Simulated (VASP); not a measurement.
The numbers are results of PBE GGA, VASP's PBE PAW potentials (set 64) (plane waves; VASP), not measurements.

VASP input:

### KPOINTS
```
Automatic mesh
0
Gamma
1 1 1
0 0 0
```

**INCAR**
```
# general
SYSTEM =Al26As28
PREC   =Normal
ENCUT  =400
LREAL  =Auto
LASPH  =T   # aspherical one-centre terms
ISYM   =0
NELECT =217.0

# electronic loop
EDIFF  =1E-5   # SCF stop (eV)
NELM   =100   # most electronic steps
NELMIN =4
ALGO   =Fast   # Davidson, then RMM-DIIS
LMAXMIX=4   # l cut-off of mixed one-centre charges

# smearing
ISMEAR =0   # Gaussian
SIGMA  =0.05

# functional
GGA    =PE   # PBE

# spin
ISPIN  =2   # spin-polarised
NUPDOWN=1

# ions
IBRION =2
NSW    =60   # most ionic steps
ISIF   =2   # forces and stress, cell fixed
EDIFFG =-0.03

# output
LWAVE  =F
LCHARG =F
LORBIT =10
```

**POSCAR**
```
Al26As28
1
    0.0000000000     8.5986590583     8.5986590583
    8.5986590583     0.0000000000     8.5986590583
    8.5986590583     8.5986590583     0.0000000000
Al As
26 28
Direct
  0.0000000000   0.0000000000   0.0000000000
  0.0000000000   0.0000000000   0.3333330000
  0.0000000000   0.0000000000   0.6666670000
  0.0000000000   0.3333330000   0.0000000000
  0.0000000000   0.3333330000   0.3333330000
  0.0000000000   0.3333330000   0.6666670000
  0.0000000000   0.6666670000   0.0000000000
  0.0000000000   0.6666670000   0.3333330000
  1.0000000000   0.6666670000   0.6666670000
  0.3333330000   0.0000000000   0.0000000000
  0.3333330000   0.0000000000   0.3333330000
  0.3333330000   0.0000000000   0.6666670000
  0.3333330000   0.3333330000   0.0000000000
  0.3333330000   0.3333330000   0.3333330000
  0.3333330000   0.6666670000   0.0000000000
  0.3333330000   0.6666670000   0.3333330000
  0.3333330000   0.6666670000   0.6666670000
  0.6666670000   0.0000000000   0.0000000000
  0.6666670000   0.0000000000   0.3333330000
  0.6666670000   1.0000000000   0.6666670000
  0.6666670000   0.3333330000   0.0000000000
  0.6666670000   0.3333330000   0.3333330000
  0.6666670000   0.3333330000   0.6666670000
  0.6666670000   0.6666670000   0.0000000000
  0.6666670000   0.6666670000   0.3333330000
  0.6666670000   0.6666670000   0.6666670000
  0.2500000000   0.2500000000   0.2500000000
  0.2515660000   0.2473150000   0.5804930000
  0.2450200000   0.2520810000   0.9195930000
  0.2500000000   0.5833330000   0.2500000000
  0.2534760000   0.5795150000   0.5840410000
  0.2500000000   0.5833330000   0.9166670000
  0.2500000000   0.9166670000   0.2500000000
  0.2500000000   0.9166670000   0.5833330000
  0.2500000000   0.9166670000   0.9166670000
  0.5833330000   0.2500000000   0.2500000000
  0.5838620000   0.2524080000   0.5770400000
  0.5833330000   0.2500000000   0.9166670000
  0.5833330000   0.5833330000   0.2500000000
  0.5833330000   0.5833330000   0.5833330000
  0.3312550000   0.3321190000   0.6643780000
  0.5833330000   0.5833330000   0.9166670000
  0.5833330000   0.9166670000   0.2500000000
  0.5833330000   0.9166670000   0.5833330000
  0.5833330000   0.9166670000   0.9166670000
  0.9166670000   0.2500000000   0.2500000000
  0.9166670000   0.2500000000   0.5833330000
  0.9166670000   0.2500000000   0.9166670000
  0.9166670000   0.5833330000   0.2500000000
  0.9166670000   0.5833330000   0.5833330000
  0.9166670000   0.5833330000   0.9166670000
  0.9166670000   0.9166670000   0.2500000000
  0.9166670000   0.9166670000   0.5833330000
  0.9166670000   0.9166670000   0.9166670000
```

POTCAR, in this order: Al As (PBE.64 set). Program: vasp_gam. The INCAR's line for the spin-polarised start is left out here.

Output

**OSZICAR**
```
       N       E                     dE             d eps       ncg     rms          rms(c)
DAV:   1     0.111738341356E+04    0.11174E+04   -0.78078E+04   544   0.111E+03
DAV:   2    -0.118213453490E+03   -0.12356E+04   -0.11758E+04   712   0.200E+02
DAV:   3    -0.248421141144E+03   -0.13021E+03   -0.12836E+03   616   0.654E+01
DAV:   4    -0.252775848553E+03   -0.43547E+01   -0.43259E+01   656   0.130E+01
DAV:   5    -0.252889550878E+03   -0.11370E+00   -0.11340E+00   736   0.222E+00    0.174E+01
RMM:   6    -0.246378373629E+03    0.65112E+01   -0.11287E+01   544   0.491E+00    0.102E+01
RMM:   7    -0.245730394741E+03    0.64798E+00   -0.13434E+01   544   0.533E+00    0.430E+00
RMM:   8    -0.245510932871E+03    0.21946E+00   -0.10302E+00   544   0.224E+00    0.291E+00
RMM:   9    -0.245640416909E+03   -0.12948E+00   -0.10991E+00   554   0.154E+00    0.220E+00
RMM:  10    -0.245550698224E+03    0.89719E-01   -0.99818E-02   544   0.633E-01    0.142E+00
RMM:  11    -0.245534172711E+03    0.16526E-01   -0.37805E-01   583   0.669E-01    0.157E+00
RMM:  12    -0.245509757194E+03    0.24416E-01   -0.45619E-02   544   0.324E-01    0.349E-01
RMM:  13    -0.245511540318E+03   -0.17831E-02   -0.38501E-03   550   0.126E-01    0.168E-01
RMM:  14    -0.245512961369E+03   -0.14211E-02   -0.53540E-03   550   0.129E-01    0.923E-02
RMM:  15    -0.245512847374E+03    0.11399E-03   -0.51074E-04   546   0.467E-02    0.349E-02
RMM:  16    -0.245512850231E+03   -0.28569E-05   -0.15126E-04   547   0.227E-02    0.199E-02
RMM:  17    -0.245512856295E+03   -0.60637E-05   -0.44073E-05   391   0.123E-02
   1 F= -.24551286E+03 E0= -.24549439E+03  d E =-.245513E+03  mag=     1.0000
       N       E                     dE             d eps       ncg     rms          rms(c)
DAV:   1    -0.245635448080E+03   -0.12260E+00   -0.38043E+00   624   0.366E+00    0.680E-01
RMM:   2    -0.245657468620E+03   -0.22021E-01   -0.30217E-01   544   0.913E-01    0.605E-01
RMM:   3    -0.245661828719E+03   -0.43601E-02   -0.47956E-02   558   0.394E-01    0.349E-01
RMM:   4    -0.245661394019E+03    0.43470E-03   -0.68494E-03   560   0.160E-01    0.209E-01
RMM:   5    -0.245661095932E+03    0.29809E-03   -0.20156E-03   547   0.854E-02    0.105E-01
RMM:   6    -0.245661188400E+03   -0.92469E-04   -0.10340E-03   544   0.559E-02    0.109E-01
RMM:   7    -0.245661157327E+03    0.31074E-04   -0.28357E-04   550   0.307E-02    0.271E-02
RMM:   8    -0.245661156790E+03    0.53721E-06   -0.11017E-04   497   0.190E-02    0.123E-02
RMM:   9    -0.245661158583E+03   -0.17936E-05   -0.19971E-05   343   0.946E-03
   2 F= -.24566116E+03 E0= -.24564378E+03  d E =-.148302E+00  mag=     1.0000
       N       E                     dE             d eps       ncg     rms          rms(c)
DAV:   1    -0.245681297604E+03   -0.20141E-01   -0.25556E+00   576   0.301E+00    0.559E-01
RMM:   2    -0.245695608172E+03   -0.14311E-01   -0.20309E-01   544   0.750E-01    0.503E-01
RMM:   3    -0.245698793539E+03   -0.31854E-02   -0.32540E-02   555   0.325E-01    0.283E-01
RMM:   4    -0.245698464020E+03    0.32952E-03   -0.47663E-03   564   0.133E-01    0.169E-01
RMM:   5    -0.245698257619E+03    0.20640E-03   -0.14412E-03   546   0.722E-02    0.748E-02
RMM:   6    -0.245698309187E+03   -0.51568E-04   -0.66966E-04   545   0.467E-02    0.851E-02
RMM:   7    -0.245698295659E+03    0.13528E-04   -0.18947E-04   536   0.259E-02    0.228E-02
RMM:   8    -0.245698296633E+03   -0.97353E-06   -0.76371E-05   481   0.162E-02
   3 F= -.24569830E+03 E0= -.24568198E+03  d E =-.185440E+00  mag=     1.0000
       N       E                     dE             d eps       ncg     rms          rms(c)
DAV:   1    -0.245722492812E+03   -0.24197E-01   -0.87537E-01   576   0.184E+00    0.351E-01
RMM:   2    -0.245726954299E+03   -0.44615E-02   -0.69577E-02   544   0.476E-01    0.290E-01
RMM:   3    -0.245728001309E+03   -0.10470E-02   -0.10458E-02   547   0.207E-01    0.144E-01
RMM:   4    -0.245727884589E+03    0.11672E-03   -0.17977E-03   557   0.878E-02    0.855E-02
RMM:   5    -0.245727824227E+03    0.60361E-04   -0.57326E-04   549   0.494E-02    0.457E-02
RMM:   6    -0.245727825740E+03   -0.15130E-05   -0.22844E-04   544   0.308E-02    0.523E-02
RMM:   7    -0.245727821617E+03    0.41234E-05   -0.69624E-05   483   0.175E-02
   4 F= -.24572782E+03 E0= -.24571117E+03  d E =-.295250E-01  mag=     1.0000
       N       E                     dE             d eps       ncg     rms          rms(c)
DAV:   1    -0.245731921752E+03   -0.40960E-02   -0.63725E-01   608   0.157E+00    0.303E-01
RMM:   2    -0.245735076553E+03   -0.31548E-02   -0.50288E-02   544   0.405E-01    0.249E-01
RMM:   3    -0.245735870766E+03   -0.79421E-03   -0.76472E-03   547   0.178E-01    0.123E-01
RMM:   4    -0.245735791882E+03    0.78884E-04   -0.13254E-03   556   0.755E-02    0.735E-02
RMM:   5    -0.245735752907E+03    0.38975E-04   -0.42069E-04   550   0.425E-02    0.399E-02
RMM:   6    -0.245735755025E+03   -0.21178E-05   -0.17112E-04   534   0.267E-02    0.453E-02
RMM:   7    -0.245735751836E+03    0.31886E-05   -0.52444E-05   455   0.153E-02
   5 F= -.24573575E+03 E0= -.24571876E+03  d E =-.374552E-01  mag=     1.0000
       N       E                     dE             d eps       ncg     rms          rms(c)
DAV:   1    -0.245737573491E+03   -0.18185E-02   -0.10901E-01   640   0.667E-01    0.137E-01
RMM:   2    -0.245738003508E+03   -0.43002E-03   -0.81377E-03   544   0.168E-01    0.962E-02
RMM:   3    -0.245738153192E+03   -0.14968E-03   -0.13141E-03   555   0.738E-02    0.475E-02
RMM:   4    -0.245738146793E+03    0.63993E-05   -0.24046E-04   563   0.313E-02    0.288E-02
RMM:   5    -0.245738139570E+03    0.72225E-05   -0.68266E-05   498   0.171E-02
   6 F= -.24573814E+03 E0= -.24572074E+03  d E =-.238773E-02  mag=     1.0000
       N       E                     dE             d eps       ncg     rms          rms(c)
DAV:   1    -0.245738164855E+03   -0.18062E-04   -0.12669E-02   616   0.230E-01    0.370E-02
RMM:   2    -0.245738234307E+03   -0.69452E-04   -0.94140E-04   544   0.580E-02    0.255E-02
RMM:   3    -0.245738249621E+03   -0.15314E-04   -0.15845E-04   545   0.255E-02    0.161E-02
RMM:   4    -0.245738249712E+03   -0.90837E-07   -0.26018E-05   353   0.109E-02
   7 F= -.24573825E+03 E0= -.24572086E+03  d E =-.249788E-02  mag=     1.0000
       N       E                     dE             d eps       ncg     rms          rms(c)
DAV:   1    -0.245738254644E+03   -0.50223E-05   -0.41683E-04   648   0.410E-02    0.107E-02
RMM:   2    -0.245738256636E+03   -0.19927E-05   -0.28217E-05   339   0.101E-02    0.410E-03
RMM:   3    -0.245738256963E+03   -0.32702E-06   -0.37253E-06   274   0.397E-03    0.208E-03
RMM:   4    -0.245738256904E+03    0.59595E-07   -0.15913E-07    83   0.158E-03
   8 F= -.24573826E+03 E0= -.24572090E+03  d E =-.250507E-02  mag=     1.0000
       N       E                     dE             d eps       ncg     rms          rms(c)
DAV:   1    -0.245738722728E+03   -0.46576E-03   -0.19404E-02   576   0.287E-01    0.512E-02
RMM:   2    -0.245738791421E+03   -0.68694E-04   -0.11175E-03   544   0.649E-02    0.292E-02
RMM:   3    -0.245738817387E+03   -0.25966E-04   -0.21823E-04   566   0.291E-02    0.165E-02
RMM:   4    -0.245738817157E+03    0.22967E-06   -0.27179E-05   361   0.116E-02
   9 F= -.24573882E+03 E0= -.24572134E+03  d E =-.560253E-03  mag=     1.0000
```

OUTCAR:
```
------------------------ aborting loop because EDIFF is reached ----------------------------------------
  FORCE on cell =-STRESS in cart. coord.  units (eV):
  Direction    XX          YY          ZZ          XY          YZ          ZX
  --------------------------------------------------------------------------------------
  Total        3.0395756      3.0374918      3.0231038      0.0811512      0.0412275      0.0206484
  in kB        3.8300227      3.8273971      3.8092673      0.1022547      0.0519488      0.0260180
  external PRESSURE =       3.8222290 kB  Pullay stress =       0.0000000 kB
  volume of cell :     1271.52
      direct lattice vectors                 reciprocal lattice vectors
     0.000000000  8.598659058  8.598659058    -0.058148602  0.058148602  0.058148602
     8.598659058  0.000000000  8.598659058     0.058148602 -0.058148602  0.058148602
     8.598659058  8.598659058  0.000000000     0.058148602  0.058148602 -0.058148602
  FREE ENERGIE OF THE ION-ELECTRON SYSTEM (eV)
  ---------------------------------------------------
  free  energy   TOTEN  =      -245.7388171571 eV

  energy  without entropy=     -245.7038725361  energy(sigma->0) =     -245.72134485

 total charge

# of ion       s       p       d       tot
------------------------------------------
    1        0.381   0.365   0.000   0.746
    2        0.381   0.366   0.000   0.747
    3        0.381   0.366   0.000   0.747
    4        0.383   0.367   0.000   0.750
    5        0.381   0.366   0.000   0.747
    6        0.383   0.366   0.000   0.750
    7        0.381   0.365   0.000   0.746
    8        0.381   0.365   0.000   0.746
    9        0.383   0.366   0.000   0.749
   10        0.383   0.366   0.000   0.750
   11        0.381   0.366   0.000   0.747
   12        0.383   0.367   0.000   0.750
   13        0.383   0.367   0.000   0.750
   14        0.383   0.367   0.000   0.750
   15        0.382   0.365   0.000   0.747
   16        0.383   0.366   0.000   0.750
   17        0.383   0.366   0.000   0.750
   18        0.381   0.365   0.000   0.746
   19        0.381   0.365   0.000   0.746
   20        0.383   0.366   0.000   0.749
   21        0.382   0.365   0.000   0.747
   22        0.383   0.366   0.000   0.750
   23        0.383   0.366   0.000   0.750
   24        0.382   0.365   0.000   0.747
   25        0.381   0.365   0.000   0.746
   26        0.382   0.365   0.000   0.747
   27        1.174   1.701   0.021   2.896
   28        1.201   1.614   0.025   2.840
   29        1.201   1.614   0.025   2.840
   30        1.169   1.707   0.020   2.896
   31        1.200   1.614   0.025   2.840
   32        1.169   1.707   0.020   2.897
   33        1.174   1.700   0.021   2.896
   34        1.174   1.700   0.021   2.896
   35        1.169   1.707   0.020   2.896
   36        1.169   1.707   0.020   2.896
   37        1.201   1.614   0.025   2.840
   38        1.169   1.707   0.020   2.896
   39        1.169   1.707   0.020   2.897
   40        1.169   1.707   0.020   2.897
   41        1.330   1.307   0.039   2.675
   42        1.169   1.706   0.020   2.896
   43        1.169   1.707   0.020   2.896
   44        1.169   1.707   0.020   2.896
   45        1.169   1.707   0.020   2.896
   46        1.174   1.700   0.021   2.896
   47        1.174   1.701   0.021   2.896
   48        1.169   1.707   0.020   2.896
   49        1.169   1.707   0.020   2.896
   50        1.169   1.707   0.020   2.896
   51        1.169   1.707   0.020   2.896
   52        1.169   1.707   0.020   2.896
   53        1.174   1.700   0.021   2.895
   54        1.169   1.707   0.020   2.896
--------------------------------------------------
tot         42.987  56.498   0.611 100.096

 magnetization (x)

# of ion       s       p       d       tot
------------------------------------------
    1       -0.000   0.000   0.000   0.000
    2       -0.000   0.000   0.000   0.000
    3       -0.000   0.000   0.000   0.000
    4        0.001   0.001   0.000   0.002
    5       -0.000   0.000   0.000   0.000
    6        0.001   0.001   0.000   0.002
    7       -0.000   0.000   0.000   0.000
    8       -0.000   0.000   0.000   0.000
    9        0.001   0.001   0.000   0.002
   10        0.001   0.001   0.000   0.002
   11       -0.000   0.000   0.000   0.000
   12        0.001   0.001   0.000   0.002
   13        0.001   0.001   0.000   0.002
   14        0.001   0.001   0.000   0.002
   15       -0.000   0.000   0.000  -0.000
   16        0.001   0.001   0.000   0.002
   17        0.001   0.001   0.000   0.002
   18       -0.000   0.000   0.000   0.000
   19       -0.000   0.000   0.000   0.000
   20        0.001   0.001   0.000   0.002
   21       -0.000   0.000   0.000  -0.000
   22        0.001   0.001   0.000   0.002
   23        0.001   0.001   0.000   0.002
   24       -0.000   0.000   0.000  -0.000
   25       -0.000   0.000   0.000   0.000
   26       -0.000   0.000   0.000  -0.000
   27        0.003   0.006   0.000   0.009
...
```
(Selected blocks of OUTCAR.)

**CONTCAR**
```
Al26As28
   1.00000000000000
     0.0000000000000000    8.5986590583000009    8.5986590583000009
     8.5986590583000009    0.0000000000000000    8.5986590583000009
     8.5986590583000009    8.5986590583000009    0.0000000000000000
  Al              As
    26    28
Direct
     0.9997180855362119    0.9997199517012124    0.0002396941410121
     0.9998086215101073    0.9997231675949300    0.3331953074124384
     0.9997798165241716    0.9997572342612001    0.6672102455243497
     0.9958310458654660    0.3347514778361672    0.0013959853333193
     0.9997425119786162    0.3339740747717264    0.3331369402719875
     0.9962416468563503    0.3343090128839222    0.6675541119291656
     0.9997142437745162    0.6669758145882598    0.0002459300439576
     0.9996945378243589    0.6669584081944245    0.3330460548797193
     0.9969480407555974    0.6676981771331161    0.6676732744165605
     0.3341826457517856    0.9967016132485381    0.0014499115075599
     0.3339318433460794    0.9997107657673159    0.3331371642240203
     0.3346369689030662    0.9955465359901188    0.6678008592674246
     0.3343086497367779    0.3345239685558559    0.0010529728102845
     0.3346383800996706    0.3345192923293793    0.3288930948951112
     0.3336302100485457    0.6667224318548607    0.9998092669339019
     0.3345840236850495    0.6677611593145222    0.3298445952394922
     0.3346932630738156    0.6673697180311927    0.6679082918461712
     0.6668823412308141    0.9997965215901424    0.0001825155208633
     0.6669849598729223    0.9996347213069181    0.3330121898574507
     0.6680130443405251    0.9967502940058151    0.6674520420500648
     0.6665813734697212    0.3336315345472916    0.9994112437798760
     0.6679655015285424    0.3348911917997255    0.3288904185725176
     0.6675900980313947    0.3344287666968657    0.6674395410286945
     0.6664508748749042    0.6670979387168962    0.9994886339219712
     0.6669652580896336    0.6669877366037414    0.3330313765848987
     0.6667801673663502    0.6664628490745542    0.6669414996453830
     0.2491105984556856    0.2490882527410476    0.2505351271376139
     0.2464221887591300    0.2457220237532461    0.5789553780005748
     0.2459608052812336    0.2468214035529158    0.9269814931088768
     0.2497784028266065    0.5836005059981813    0.2497173961926794
     0.2473587083173657    0.5919815035660597    0.5801953886008051
     0.2498444837171553    0.5835523219663281    0.9168788935296401
     0.2491774501237706    0.9172890494638565    0.2510070089833413
     0.2491481069590235    0.9168944507846120    0.5824910248348816
     0.2498474728626533    0.9165345430032366    0.9168298818236063
     0.5837155516606238    0.2497691767055228    0.2492042420456537
     0.5930260631399368    0.2470491536553673    0.5791371166936474
     0.5833829953677664    0.2498267900734008    0.9165468257215744
     0.5836221395548488    0.5839134498112887    0.2493346185468224
     0.5836541008112062    0.5834651318249696    0.5831563944923123
     0.3329389328143302    0.3323102739060392    0.6664584041278637
     0.5833405861246395    0.5833579345054921    0.9166055116141042
     0.5833824323285515    0.9166668575612780    0.2499114465989793
     0.5836437448941036    0.9163116251968417    0.5831729489827484
     0.5833132681041001    0.9169288771275389    0.9165873030990440
     0.9174754398679322    0.2491330804755009    0.2508999738698504
     0.9171136892683409    0.2491194172600867    0.5824772270574992
     0.9164177927068827    0.2498412226869278    0.9166696636196275
     0.9166579016057518    0.5834135123202528    0.2499739428134526
     0.9166540660667400    0.5834283955438007    0.5831204473198207
     0.9163123286005678    0.5837708172618027    0.9167364074115104
     0.9166802066780455    0.9166086755167948    0.2499644831177569
     0.9176253442549271    0.9172855165215860    0.5825411871740850
     0.9166100447730750    0.9166836788173254    0.9166791018434201
```

File OUTCAR:
```
 val. band max:        3.6587987967   @ k =   0.0000   0.0000   0.0000

 cond. band min:       3.7109205953   @ k =   0.0000   0.0000   0.0000


 Fermi energy:         3.8972006436

 spin component 1

 k-point     1 :       0.0000    0.0000    0.0000
  band No.  band energies     occupation
      1      -8.6510      1.00000
      2      -7.7867      1.00000
      3      -7.1856      1.00000
      4      -7.1853      1.00000
      5      -7.1843      1.00000
      6      -7.0679      1.00000
      7      -7.0678      1.00000
      8      -7.0676      1.00000
      9      -7.0675      1.00000
     10      -6.8429      1.00000
     11      -6.8218      1.00000
     12      -6.8215      1.00000
     13      -6.8210      1.00000
     14      -6.7444      1.00000
     15      -6.7439      1.00000
     16      -6.3716      1.00000
     17      -6.3694      1.00000
     18      -6.3675      1.00000
     19      -6.3205      1.00000
     20      -6.2374      1.00000
     21      -6.2365      1.00000
     22      -6.2358      1.00000
     23      -6.2216      1.00000
     24      -6.2212      1.00000
     25      -6.2164      1.00000
     26      -6.2159      1.00000
     27      -6.2153      1.00000
     28      -4.9853      1.00000
     29      -1.3741      1.00000
     30      -1.3731      1.00000
     31      -1.3717      1.00000
     32      -1.3444      1.00000
     33      -1.3429      1.00000
     34      -1.3406      1.00000
     35      -1.3210      1.00000
     36      -1.3190      1.00000
     37      -1.3018      1.00000
     38      -1.3011      1.00000
     39      -1.3000      1.00000
     40      -0.9426      1.00000
     41      -0.8295      1.00000
     42      -0.8276      1.00000
     43      -0.8263      1.00000
     44      -0.7464      1.00000
     45      -0.7456      1.00000
     46      -0.7454      1.00000
     47      -0.7243      1.00000
     48      -0.6312      1.00000
     49      -0.6065      1.00000
...
```

The cell is charged, with a uniform compensating background. The supercell is sampled at Γ alone, which is coarse: total energies, pressure and levels can be off, energies of defects by several tenths of an eV. The run has a spin-polarised start. The printed band edges, 3.66 and 3.71 eV, are levels of the defect cell in the minority spin, not the host's gap. They lie only about one smearing width (0.05 eV) apart, so the hole is spread by smearing over several levels instead of sitting in one defect level.

The cell is a supercell of zincblende AlAs with an antisite defect, As on an Al site (As_Al), charge +1.
